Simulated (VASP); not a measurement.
Given:

```
C63Si
1.0
    7.14656     0.00000     0.00000
    0.00000     7.14656     0.00000
    0.00000     0.00000     7.14656
C Si
63 1
Direct
  0.50000   0.00000   0.00000
  0.62500   0.12500   0.12500
  0.75000   0.25000   0.00000
  0.87500   0.37500   0.12500
  0.75000   0.00000   0.25000
  0.87500   0.12500   0.37500
  0.00000   0.00000   0.00000
  0.12500   0.12500   0.12500
  0.25000   0.25000   0.00000
  0.37883   0.37568   0.12021
  0.50000   0.50000   0.00000
  0.62804   0.61821   0.12518
  0.75000   0.75000   0.00000
  0.87500   0.87500   0.12500
  0.25000   0.00000   0.25000
  0.37977   0.12648   0.37437
  0.50284   0.25689   0.25192
  0.61825   0.36995   0.37704
  0.74306   0.49400   0.25096
  0.87737   0.62987   0.37156
  0.50000   0.00000   0.50000
  0.63193   0.11939   0.62916
  0.74404   0.24695   0.49419
  0.88074   0.37812   0.62899
  0.75000   0.00000   0.75000
  0.87500   0.12500   0.87500
  0.00000   0.50000   0.00000
  0.12500   0.62500   0.12500
  0.25000   0.75000   0.00000
  0.37500   0.87500   0.12500
  0.00000   0.25000   0.25000
  0.12594   0.37515   0.37509
  0.24943   0.50061   0.25107
  0.36849   0.62077   0.37168
  0.50209   0.75670   0.25303
  0.62767   0.87469   0.37694
  0.00000   0.00000   0.50000
  0.12500   0.12500   0.62500
  0.24331   0.24455   0.49643
  0.37997   0.36814   0.61974
  0.62900   0.62082   0.62419
  0.75455   0.74935   0.50148
  0.87500   0.87500   0.62500
  0.25000   0.00000   0.75000
  0.37500   0.12500   0.87500
  0.50564   0.25027   0.75613
  0.62480   0.37055   0.87043
  0.74728   0.49633   0.74862
  0.87500   0.62500   0.87500
  0.00000   0.75000   0.25000
  0.12500   0.87500   0.37500
  0.00000   0.50000   0.50000
  0.11823   0.63087   0.62143
  0.24605   0.74825   0.49908
  0.37062   0.87265   0.62868
  0.00000   0.25000   0.75000
  0.12500   0.37500   0.87500
  0.24367   0.49710   0.74365
  0.38080   0.62549   0.87530
  0.50527   0.75571   0.74933
  0.62500   0.87500   0.87500
  0.00000   0.75000   0.75000
  0.12500   0.87500   0.87500
  0.49707   0.50056   0.49459
```
Cell charge -2.

Method: PBE GGA, VASP's PBE PAW potentials (set 64) (plane waves; VASP 6.6.1). Numerical set-up: PREC = Normal, LREAL = Auto, ISYM = 0, NELECT = 258.0, EDIFF = 1E-5, 400 eV cut-off, 1×1×1 Γ-centred mesh, Gaussian smearing of 0.050 eV, potentials C Si.

The cell's shape and volume are held fixed. At this cut-off the stress carries a Pulay error, which touches the pressures only. The cell is charged, with a uniform compensating background, which also affects the pressures. The supercell is sampled at Γ alone, which is coarse: total energies, pressure and levels can be off, energies of defects by several tenths of an eV.

Question: The ions are relaxed. What does this cell relax into?

Answer: 
```
C63Si
1.0
    7.14656     0.00000     0.00000
    0.00000     7.14656     0.00000
    0.00000     0.00000     7.14656
C Si
63 1
Cartesian
  3.57387   7.14354   7.14416
  4.45576   0.86914   0.88539
  5.37519   1.78806   7.12836
  6.27192   2.67492   0.87292
  5.35461   0.00070   1.78992
  6.25967   0.86920   2.68885
  0.00030   7.14374   7.14439
  0.88574   0.90841   0.88296
  1.77254   1.78804   0.01341
  2.66560   2.68095   0.88343
  3.57342   3.57041   7.14453
  4.48184   4.45988   0.88342
  5.37505   5.35268   0.01364
  6.26180   6.23208   0.88291
  1.79309   7.13978   1.78996
  2.68079   0.87819   2.67743
  3.60025   1.74002   1.75660
  4.56993   2.55747   2.57517
  5.39500   3.56327   1.74987
  6.26127   4.45993   2.66314
  3.57388   7.14340   3.57099
  4.46742   0.87823   4.46416
  5.38848   1.74008   3.54459
  6.26155   2.68085   4.47941
  5.35466   7.13985   5.35185
  6.26178   0.90854   6.25912
  0.00074   3.57041   7.14415
  0.87585   4.46585   0.87286
  1.77222   5.35301   7.12881
  2.69195   6.27160   0.88515
  0.01652   1.78783   1.76966
  0.88631   2.68067   2.66327
  1.75263   3.57727   1.74978
  2.57805   4.58290   2.57515
  3.54749   5.40044   1.75621
  4.46706   6.26255   2.67766
  0.00073   7.14362   3.57096
  0.88812   0.86943   4.45305
  1.75909   1.74098   3.59747
  2.57773   2.55851   4.56716
  4.56974   4.58281   4.56703
  5.38865   5.40024   3.59749
  6.25963   6.27152   4.45297
  1.79296   0.00095   5.35197
  2.69184   0.86946   6.25657
  3.54745   1.74087   5.38571
  4.48175   2.68076   6.25872
  5.39519   3.57716   5.39258
  6.27198   4.46572   6.26917
  7.13127   5.35279   1.76975
  0.88808   6.27127   2.68899
  0.00047   3.57029   3.57144
  0.88593   4.46017   4.47947
  1.75925   5.40021   3.54516
  2.68023   6.26191   4.46491
  7.13134   1.78797   5.37249
  0.87579   2.67522   6.26921
  1.75233   3.56396   5.39271
  2.66539   4.46012   6.25917
  3.59990   5.40029   5.38590
  4.45567   6.27139   6.25680
  0.01617   5.35309   5.37263
  0.88553   6.23271   6.25925
  3.57408   3.57066   3.57126
```
Cell charge -2.

Question: How much energy does the relaxation gain?

Answer: The energy (σ→0) changes by -92.7 meV/atom, in 21 ionic steps.

```csv
step,E(σ→0) (eV),max force (eV/Å),pressure (GPa),volume (Å³)
1,-534.2776,13.786,28.30,365.00
2,-526.2370,9.889,29.18,365.00
3,-539.1794,2.719,24.04,365.00
4,-539.1970,2.743,24.11,365.00
5,-539.0420,3.634,25.29,365.00
6,-539.9291,1.057,24.16,365.00
7,-540.0243,1.696,24.62,365.00
8,-540.1207,0.545,24.34,365.00
9,-540.1630,0.400,24.29,365.00
10,-540.1733,0.304,24.29,365.00
11,-540.1953,0.183,24.26,365.00
12,-540.1955,0.185,24.26,365.00
13,-540.2057,0.149,24.25,365.00
14,-540.2057,0.150,24.25,365.00
15,-540.2086,0.145,24.24,365.00
16,-540.2087,0.104,24.24,365.00
17,-540.2097,0.066,24.23,365.00
18,-540.2097,0.057,24.23,365.00
19,-540.2102,0.032,24.24,365.00
20,-540.2102,0.032,24.24,365.00
21,-540.2103,0.016,24.24,365.00
```

The cell is a supercell with a defect, built from C (diamond): Si_C, charge -2. Silicon has as many valence electrons as carbon, so the two extra electrons have no dangling bond to fill and go into states like those of diamond's conduction band. This is a formal charge state, not a deep level that binds two electrons. The run is not spin-polarised, so no state with unpaired spins was tried.
